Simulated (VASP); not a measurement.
Calculation: PBE GGA with D4 dispersion, VASP's PBE PAW potentials (set 64) (plane waves; VASP 6.6.1).

VASP ran on this input.

KPOINTS:
```
Automatic mesh
0
Gamma
8 8 8
0 0 0
```

**INCAR**
```
ALGO = Normal
EDIFF = 1E-6
EDIFFG = -0.01
ENCUT = 520
GGA = PE
IBRION = 2
ISIF = 3
ISMEAR = 0
IVDW = 13
LASPH = .TRUE.
LCHARG = .FALSE.
LMAXMIX = 6
LREAL = .FALSE.
LWAVE = .FALSE.
NELM = 100
NSW = 60
PREC = Accurate
SIGMA = 0.05
SYSTEM = EuO
```

POSCAR:
```
EuO
1
    0.0000000000     2.4673926078     2.4673926078
    2.4673926078     0.0000000000     2.4673926078
    2.4673926078     2.4673926078    -0.0000000000
Eu O
1 1
Direct
  0.0000000000   0.0000000000   0.0000000000
  0.5000000000   0.5000000000   0.5000000000
```

POTCAR, in this order: Eu_2 O (PBE.64 set). Program: vasp_std.

Output of the run:

### OSZICAR
```
       N       E                     dE             d eps       ncg     rms          rms(c)
DAV:   1     0.932891853371E+02    0.93289E+02   -0.64310E+03   686   0.123E+03
DAV:   2    -0.681882340889E+01   -0.10011E+03   -0.93386E+02   949   0.324E+02
DAV:   3    -0.149983207367E+02   -0.81795E+01   -0.78843E+01   979   0.986E+01
DAV:   4    -0.151503299864E+02   -0.15201E+00   -0.15170E+00  1019   0.110E+01
DAV:   5    -0.151512658445E+02   -0.93586E-03   -0.93556E-03   892   0.759E-01    0.175E+01
DAV:   6    -0.132869041260E+02    0.18644E+01   -0.12896E+01  1014   0.304E+01    0.175E+01
DAV:   7    -0.132018407937E+02    0.85063E-01   -0.51098E-01   967   0.693E+00    0.105E+01
DAV:   8    -0.132131228162E+02   -0.11282E-01   -0.77104E-02   995   0.376E+00    0.471E-01
DAV:   9    -0.132130818255E+02    0.40991E-04   -0.21851E-03   813   0.455E-01    0.139E-01
DAV:  10    -0.132134657144E+02   -0.38389E-03   -0.66716E-04   939   0.301E-01    0.842E-02
DAV:  11    -0.132134680170E+02   -0.23026E-05   -0.32783E-05   994   0.745E-02    0.370E-02
DAV:  12    -0.132134720762E+02   -0.40592E-05   -0.62643E-06   722   0.239E-02    0.148E-03
DAV:  13    -0.132134721990E+02   -0.12271E-06   -0.11136E-07   457   0.409E-03
   1 F= -.13747396E+02 E0= -.13747396E+02  d E =-.137474E+02
```

### OUTCAR
```
------------------------ aborting loop because EDIFF is reached ----------------------------------------
  Edisp (eV):   -0.53392
  FORCE on cell =-STRESS in cart. coord.  units (eV):
  Direction    XX          YY          ZZ          XY          YZ          ZX
  --------------------------------------------------------------------------------------
  Total       0.00495     0.00495     0.00495     0.00000     0.00000     0.00000
  in kB       0.26393     0.26393     0.26393     0.00000     0.00000     0.00000
  external pressure =        0.26 kB  Pullay stress =        0.00 kB
  volume of cell :       30.04
      direct lattice vectors                 reciprocal lattice vectors
     0.000000000  2.467392608  2.467392608    -0.202643065  0.202643065  0.202643065
     2.467392608  0.000000000  2.467392608     0.202643065 -0.202643065  0.202643065
     2.467392608  2.467392608  0.000000000     0.202643065  0.202643065 -0.202643065
  FREE ENERGIE OF THE ION-ELECTRON SYSTEM (eV)
  ---------------------------------------------------
  free  energy   TOTEN  =       -13.7473959629 eV

  energy  without entropy=      -13.7473959629  energy(sigma->0) =      -13.74739596

 reached required accuracy - stopping structural energy minimisation
```
(Selected blocks of OUTCAR.)

The 4f electrons are frozen in the core of the lanthanide potential, so 4f levels, which can set the real gap, and their magnetism are missing.

The compound is EuO in the rock salt structure. It was relaxed first, which changed the volume by -12 %. The start is the result of an earlier pass.
